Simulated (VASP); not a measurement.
OSZICAR of a VASP run on MgF₂ (rutile):

### OSZICAR
```
       N       E                     dE             d eps       ncg     rms          rms(c)
DAV:   1     0.200979744548E+03    0.20098E+03   -0.18427E+04  1008   0.152E+03
DAV:   2    -0.242521425829E+02   -0.22523E+03   -0.21736E+03  1268   0.335E+02
DAV:   3    -0.340803930364E+02   -0.98283E+01   -0.98002E+01  1112   0.732E+01
DAV:   4    -0.341437207563E+02   -0.63328E-01   -0.63312E-01  1092   0.676E+00
DAV:   5    -0.341441165917E+02   -0.39584E-03   -0.39582E-03  1088   0.546E-01    0.100E+01
DAV:   6    -0.314926789689E+02    0.26514E+01   -0.11333E+01  1088   0.257E+01    0.305E+00
DAV:   7    -0.315125423077E+02   -0.19863E-01   -0.12870E-01  1024   0.258E+00    0.191E+00
DAV:   8    -0.315413520009E+02   -0.28810E-01   -0.56629E-02  1080   0.279E+00    0.179E-01
DAV:   9    -0.315423286545E+02   -0.97665E-03   -0.37081E-03  1120   0.455E-01    0.765E-02
DAV:  10    -0.315425859097E+02   -0.25726E-03   -0.25591E-04  1044   0.140E-01    0.150E-02
DAV:  11    -0.315425872504E+02   -0.13407E-05   -0.35346E-05  1104   0.486E-02    0.856E-03
DAV:  12    -0.315425872108E+02    0.39625E-07   -0.12221E-05  1060   0.281E-02    0.289E-03
DAV:  13    -0.315425871048E+02    0.10599E-06   -0.82347E-07   592   0.752E-03
   1 F= -.31542587E+02 E0= -.31542587E+02  d E =-.315426E+02
       N       E                     dE             d eps       ncg     rms          rms(c)
DAV:   1    -0.315429535057E+02   -0.36629E-03   -0.15850E-01   960   0.370E+00    0.129E-01
DAV:   2    -0.315430885178E+02   -0.13501E-03   -0.32972E-03  1068   0.490E-01    0.681E-02
DAV:   3    -0.315430131470E+02    0.75371E-04   -0.48001E-05  1100   0.843E-02    0.277E-02
DAV:   4    -0.315429996897E+02    0.13457E-04   -0.31439E-05  1092   0.608E-02    0.443E-03
DAV:   5    -0.315430000575E+02   -0.36784E-06   -0.42603E-06   956   0.178E-02
   2 F= -.31543000E+02 E0= -.31543000E+02  d E =-.412953E-03
```

**Question.** Which electronic solver shows in the log?

**Answer.** It is blocked Davidson (ALGO = Normal, or the opening steps of other solvers). The INCAR had ALGO = Normal.

**Question.** Can the final energy be trusted as converged?

**Answer.** The run converged. It stopped with EDIFF = 1E-6, NELM = 100, NSW = 60 and EDIFFG = -0.02 after 2 ionic steps (PBE GGA, plane waves, VASP's PBE PAW potentials (set 64)).

The compound is MgF2 in the rutile structure. This run relaxes it. Symmetry was kept, so distortions that lower it aren't found. The start is the result of an earlier pass.
